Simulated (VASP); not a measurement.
All values below come from revPBE GGA, VASP's PBE PAW potentials (set 64) (plane waves; VASP 6.6.1).

Input for VASP

KPOINTS:
```
Regular mesh
0
G
 13 13 4
0 0 0
```

INCAR:
```
! general
SYSTEM  =  C
PREC    =  Accurate
ENCUT   =  520   ! plane-wave cut-off (eV)
LREAL   =  .FALSE.
LASPH   =  .TRUE.

! electronic loop
EDIFF   =  1E-6   ! SCF stop (eV)
NELM    =  100
ALGO    =  Normal   ! blocked Davidson

! smearing
ISMEAR  =  1   ! Methfessel-Paxton
SIGMA   =  0.1   ! width (eV)

! functional
GGA     =  RE

! ions
IBRION  =  2
NSW     =  60   ! most ionic steps
ISIF    =  3
EDIFFG  =  -0.02   ! ionic stop

! output
LWAVE   =  .FALSE.
LCHARG  =  .FALSE.
```

### POSCAR
```
C
1
    1.2380259684    -2.1443233762    -0.0000000000
    1.2380259684     2.1443233762     0.0000000000
   -0.0000000000    -0.0000000000     8.6446668104
C
4
Direct
  0.0000000000   0.0000000000   0.2500000000
  0.0000000000   0.0000000000   0.7500000000
  0.3333330000   0.6666670000   0.2500000000
  0.6666670000   0.3333330000   0.7500000000
```

POTCAR, in this order: C (PBE.64 set). Program: vasp_std.

What VASP printed:

**OSZICAR**
```
...
DAV:  12    -0.355081903172E+02   -0.49391E-05   -0.36114E-06  1780   0.216E-02    0.555E-03
DAV:  13    -0.355081898840E+02    0.43318E-06   -0.65849E-07  1316   0.769E-03
   1 F= -.35508190E+02 E0= -.35508293E+02  d E =-.355082E+02
       N       E                     dE             d eps       ncg     rms          rms(c)
DAV:   1    -0.355089170471E+02   -0.72673E-03   -0.21428E-02  1556   0.122E+00    0.877E-02
DAV:   2    -0.355085684276E+02    0.34862E-03   -0.41721E-04  1636   0.162E-01    0.508E-02
DAV:   3    -0.355083899781E+02    0.17845E-03   -0.54209E-04  1788   0.159E-01    0.155E-02
DAV:   4    -0.355083897693E+02    0.20885E-06   -0.13102E-05  1756   0.298E-02    0.841E-03
DAV:   5    -0.355083892392E+02    0.53008E-06   -0.17241E-06  1208   0.154E-02
   2 F= -.35508389E+02 E0= -.35508494E+02  d E =-.199355E-03
       N       E                     dE             d eps       ncg     rms          rms(c)
DAV:   1    -0.355084914830E+02   -0.10171E-03   -0.34324E-03  1532   0.490E-01    0.350E-02
DAV:   2    -0.355084351006E+02    0.56382E-04   -0.66947E-05  1620   0.648E-02    0.202E-02
DAV:   3    -0.355084064640E+02    0.28637E-04   -0.88058E-05  1796   0.641E-02    0.622E-03
DAV:   4    -0.355084063657E+02    0.98271E-07   -0.20570E-06  1528   0.119E-02
   3 F= -.35508406E+02 E0= -.35508511E+02  d E =-.216482E-03
       N       E                     dE             d eps       ncg     rms          rms(c)
DAV:   1    -0.355085252254E+02   -0.11876E-03   -0.15159E-03  1544   0.318E-01    0.260E-02
DAV:   2    -0.355084951769E+02    0.30049E-04   -0.35098E-05  1576   0.467E-02    0.141E-02
DAV:   3    -0.355084811936E+02    0.13983E-04   -0.42867E-05  1688   0.447E-02    0.434E-03
DAV:   4    -0.355084812872E+02   -0.93524E-07   -0.67276E-07  1216   0.739E-03
   4 F= -.35508481E+02 E0= -.35508587E+02  d E =-.749214E-04
       N       E                     dE             d eps       ncg     rms          rms(c)
DAV:   1    -0.355090878702E+02   -0.60668E-03   -0.13637E-02  1536   0.952E-01    0.749E-02
DAV:   2    -0.355088265045E+02    0.26137E-03   -0.30742E-04  1540   0.139E-01    0.411E-02
DAV:   3    -0.355087032233E+02    0.12328E-03   -0.37705E-04  1664   0.132E-01    0.132E-02
DAV:   4    -0.355087042372E+02   -0.10139E-05   -0.66513E-06  1768   0.221E-02    0.139E-02
DAV:   5    -0.355087015374E+02    0.26998E-05   -0.27257E-06  1360   0.167E-02    0.778E-03
DAV:   6    -0.355087002928E+02    0.12446E-05   -0.96939E-07  1060   0.840E-03    0.767E-03
DAV:   7    -0.355087007650E+02   -0.47218E-06   -0.20532E-07   888   0.374E-03
   5 F= -.35508701E+02 E0= -.35508807E+02  d E =-.294399E-03
       N       E                     dE             d eps       ncg     rms          rms(c)
DAV:   1    -0.355106589302E+02   -0.19586E-02   -0.54321E-02  1536   0.190E+00    0.150E-01
DAV:   2    -0.355096234454E+02    0.10355E-02   -0.12208E-03  1532   0.277E-01    0.822E-02
DAV:   3    -0.355091361553E+02    0.48729E-03   -0.14997E-03  1636   0.264E-01    0.265E-02
DAV:   4    -0.355091406863E+02   -0.45310E-05   -0.26966E-05  1776   0.447E-02    0.292E-02
DAV:   5    -0.355091327050E+02    0.79813E-05   -0.21114E-05  1552   0.466E-02    0.704E-03
DAV:   6    -0.355091322060E+02    0.49902E-06   -0.23857E-06  1628   0.108E-02
   6 F= -.35509132E+02 E0= -.35509241E+02  d E =-.725840E-03
       N       E                     dE             d eps       ncg     rms          rms(c)
DAV:   1    -0.355160915162E+02   -0.69588E-02   -0.21508E-01  1540   0.377E+00    0.304E-01
DAV:   2    -0.355119169115E+02    0.41746E-02   -0.48639E-03  1536   0.553E-01    0.167E-01
DAV:   3    -0.355099572933E+02    0.19596E-02   -0.60675E-03  1636   0.531E-01    0.529E-02
DAV:   4    -0.355099747434E+02   -0.17450E-04   -0.10679E-04  1752   0.888E-02    0.574E-02
DAV:   5    -0.355099520017E+02    0.22742E-04   -0.71262E-05  1540   0.834E-02    0.189E-02
DAV:   6    -0.355099463965E+02    0.56052E-05   -0.10128E-05  1692   0.226E-02    0.165E-02
DAV:   7    -0.355099502986E+02   -0.39021E-05   -0.13866E-06  1452   0.113E-02    0.128E-02
DAV:   8    -0.355099520147E+02   -0.17161E-05   -0.18201E-07  1108   0.504E-03    0.981E-03
DAV:   9    -0.355099524948E+02   -0.48008E-06   -0.31356E-08   924   0.223E-03
   7 F= -.35509952E+02 E0= -.35510066E+02  d E =-.154613E-02
       N       E                     dE             d eps       ncg     rms          rms(c)
DAV:   1    -0.355355924671E+02   -0.25640E-01   -0.84621E-01  1540   0.746E+00    0.602E-01
DAV:   2    -0.355192077405E+02    0.16385E-01   -0.19064E-02  1536   0.110E+00    0.331E-01
DAV:   3    -0.355114185929E+02    0.77891E-02   -0.24278E-02  1636   0.106E+00    0.107E-01
DAV:   4    -0.355114876552E+02   -0.69062E-04   -0.42350E-04  1756   0.176E-01    0.115E-01
DAV:   5    -0.355114201491E+02    0.67506E-04   -0.18554E-04  1568   0.132E-01    0.537E-02
DAV:   6    -0.355113856255E+02    0.34524E-04   -0.31868E-05  1600   0.543E-02    0.392E-02
DAV:   7    -0.355113962487E+02   -0.10623E-04   -0.44741E-06  1692   0.192E-02    0.324E-02
DAV:   8    -0.355114035704E+02   -0.73218E-05   -0.14290E-06  1504   0.138E-02    0.235E-02
DAV:   9    -0.355114040818E+02   -0.51136E-06   -0.41415E-08  1176   0.228E-03
   8 F= -.35511404E+02 E0= -.35511528E+02  d E =-.299772E-02
       N       E                     dE             d eps       ncg     rms          rms(c)
DAV:   1    -0.356071060334E+02   -0.95702E-01   -0.32647E+00  1540   0.146E+01    0.117E+00
DAV:   2    -0.355443759056E+02    0.62730E-01   -0.74782E-02  1540   0.216E+00    0.651E-01
DAV:   3    -0.355135491769E+02    0.30827E-01   -0.97396E-02  1636   0.211E+00    0.217E-01
DAV:   4    -0.355137880758E+02   -0.23890E-03   -0.16260E-03  1744   0.341E-01    0.223E-01
DAV:   5    -0.355137786839E+02    0.93919E-05   -0.21637E-05  1820   0.443E-02    0.223E-01
DAV:   6    -0.355116088897E+02    0.21698E-02   -0.17517E-03  1512   0.468E-01    0.598E-01
DAV:   7    -0.355048503842E+02    0.67585E-02   -0.10364E-02  1548   0.924E-01    0.158E+00
DAV:   8    -0.355119943500E+02   -0.71440E-02   -0.96885E-03  1532   0.945E-01    0.569E-01
DAV:   9    -0.355134331271E+02   -0.14388E-02   -0.20136E-03  1536   0.444E-01    0.134E-01
DAV:  10    -0.355133296829E+02    0.10344E-03   -0.11631E-04  1548   0.113E-01    0.233E-01
DAV:  11    -0.355134558504E+02   -0.12617E-03   -0.58498E-05  1540   0.826E-02    0.152E-01
DAV:  12    -0.355135435762E+02   -0.87726E-04   -0.18353E-04  1520   0.136E-01    0.280E-03
DAV:  13    -0.355135460080E+02   -0.24319E-05   -0.26615E-06  1808   0.154E-02    0.572E-03
DAV:  14    -0.355135457794E+02    0.22862E-06   -0.75133E-08   964   0.251E-03
   9 F= -.35513546E+02 E0= -.35513686E+02  d E =-.513941E-02
       N       E                     dE             d eps       ncg     rms          rms(c)
DAV:   1    -0.358651654083E+02   -0.35162E+00   -0.12130E+01  1540   0.278E+01    0.224E+00
DAV:   2    -0.356343384769E+02    0.23083E+00   -0.29305E-01  1532   0.422E+00    0.127E+00
DAV:   3    -0.355133900548E+02    0.12095E+00   -0.38364E-01  1640   0.417E+00    0.442E-01
DAV:   4    -0.355138980261E+02   -0.50797E-03   -0.57524E-03  1708   0.642E-01    0.402E-01
DAV:   5    -0.355141410702E+02   -0.24304E-03   -0.20482E-03  1548   0.474E-01    0.760E-02
DAV:   6    -0.355141310108E+02    0.10059E-04   -0.87647E-04  1648   0.286E-01    0.166E-01
DAV:   7    -0.355139889385E+02    0.14207E-03   -0.27777E-04  1760   0.126E-01    0.356E-02
DAV:   8    -0.355139658583E+02    0.23080E-04   -0.98999E-05  1732   0.729E-02    0.354E-02
DAV:   9    -0.355139727317E+02   -0.68734E-05   -0.53531E-06  1816   0.206E-02    0.153E-02
DAV:  10    -0.355139764040E+02   -0.36723E-05   -0.27982E-06  1680   0.145E-02    0.994E-04
DAV:  11    -0.355139761901E+02    0.21388E-06   -0.20693E-08  1080   0.155E-03
  10 F= -.35513976E+02 E0= -.35514131E+02  d E =-.556982E-02
```

File OUTCAR:
```
------------------------ aborting loop because EDIFF is reached ----------------------------------------
  FORCE on cell =-STRESS in cart. coord.  units (eV):
  Direction    XX          YY          ZZ          XY          YZ          ZX
  --------------------------------------------------------------------------------------
  Total       -0.0144965     -0.0144965     -0.0596898      0.0000000      0.0000000     -0.0000000
  in kB       -0.4582202     -0.4582200     -1.8867349      0.0000000      0.0000000     -0.0000000
  external PRESSURE =      -0.9343917 kB  Pullay stress =       0.0000000 kB
  volume of cell :       50.69
      direct lattice vectors                 reciprocal lattice vectors
     1.237904159 -2.144112396  0.000000000     0.403908490 -0.233196730  0.000000000
     1.237904159  2.144112396 -0.000000000     0.403908490  0.233196730  0.000000000
     0.000000000  0.000000000  9.548501491    -0.000000000  0.000000000  0.104728475
 POSITION                                       TOTAL-FORCE (eV/Angst)
 -----------------------------------------------------------------------------------
      1.23790     -2.14411      2.38713         0.000000      0.000000     -0.000000
      1.23790      2.14411      7.16138        -0.000000     -0.000000      0.000000
      1.23790      0.71471      2.38713         0.000000      0.000000     -0.000000
      1.23790     -0.71471      7.16138         0.000000     -0.000000      0.000000
 -----------------------------------------------------------------------------------
    total drift:                                0.000000     -0.000000      0.000000
  FREE ENERGIE OF THE ION-ELECTRON SYSTEM (eV)
  ---------------------------------------------------
  free  energy   TOTEN  =       -35.5139761901 eV

  energy  without entropy=      -35.5144409695  energy(sigma->0) =      -35.51413112

 reached required accuracy - stopping structural energy minimisation
```
(Selected blocks of OUTCAR.)

File CONTCAR:
```
C
   1.00000000000000
     1.2379041589301607   -2.1441123962123934    0.0000000000000000
     1.2379041589301607    2.1441123962123934   -0.0000000000000000
     0.0000000000000000    0.0000000000000000    9.5485014912484054
  C
     4
Direct
     1.0000000000000000    0.0000000000000000    0.2500000000000000
     0.0000000000000000    1.0000000000000000    0.7500000000000000
     0.3333330000000032    0.6666669999999968    0.2500000000000000
     0.6666669999999968    0.3333330000000032    0.7500000000000000
```

File OUTCAR:
```
 val. band max:        1.3555560893   @ k =   0.3077   0.3077   0.0000

 cond. band min:       2.8133710397   @ k =   0.3077   0.3077   0.0000


 Fermi energy:         1.4145200604

 k-point     1 :       0.0000    0.0000    0.0000
  band No.  band energies     occupation
      1     -17.4142      2.00000
      2     -17.4039      2.00000
      3      -5.5509      2.00000
      4      -5.3452      2.00000
      5      -0.9590      2.00000
      6      -0.9590      2.00000
      7      -0.9589      2.00000
      8      -0.9589      2.00000
      9       5.2144      0.00000
     10       7.6681      0.00000
     11      10.3195      0.00000
     12      10.3199      0.00000

 k-point     2 :       0.0769    0.0000    0.0000
  band No.  band energies     occupation
      1     -17.2751      2.00000
      2     -17.2648      2.00000
      3      -5.3850      2.00000
      4      -5.1810      2.00000
      5      -1.5207      2.00000
      6      -1.5204      2.00000
      7      -1.2476      2.00000
      8      -1.2472      2.00000
      9       5.3981      0.00000
     10       7.8443      0.00000
     11      10.2965      0.00000
     12      10.3804      0.00000

 k-point     3 :       0.1538    0.0000    0.0000
  band No.  band energies     occupation
      1     -16.8588      2.00000
      2     -16.8490      2.00000
      3      -4.8908      2.00000
      4      -4.6923      2.00000
      5      -2.9614      2.00000
      6      -2.9604      2.00000
      7      -1.9450      2.00000
      8      -1.9445      2.00000
      9       5.9494      0.00000
     10       8.3673      0.00000
     11      10.2558      0.00000
     12      10.3458      0.00000

 k-point     4 :       0.2308    0.0000    0.0000
  band No.  band energies     occupation
      1     -16.1697      2.00000
      2     -16.1607      2.00000
      3      -4.8507      2.00000
      4      -4.8486      2.00000
      5      -4.0814      2.00000
      6      -3.8928      2.00000
...
```

Energy and stress use the plane-wave basis of the starting cell. Without a dispersion term in the relaxation, distances and binding between the weakly bound layers, chains or molecules are unreliable, and so is what depends on them.

The compound is C in the graphite structure. The gap between the printed band edges is an artefact of the k-mesh: 13 × 13 points miss K (1/3, 1/3, 0), where the bands of graphite meet. Graphite is a semimetal. This run relaxes it. Symmetry was kept, so distortions that lower it aren't found. The start is the result of an earlier pass.
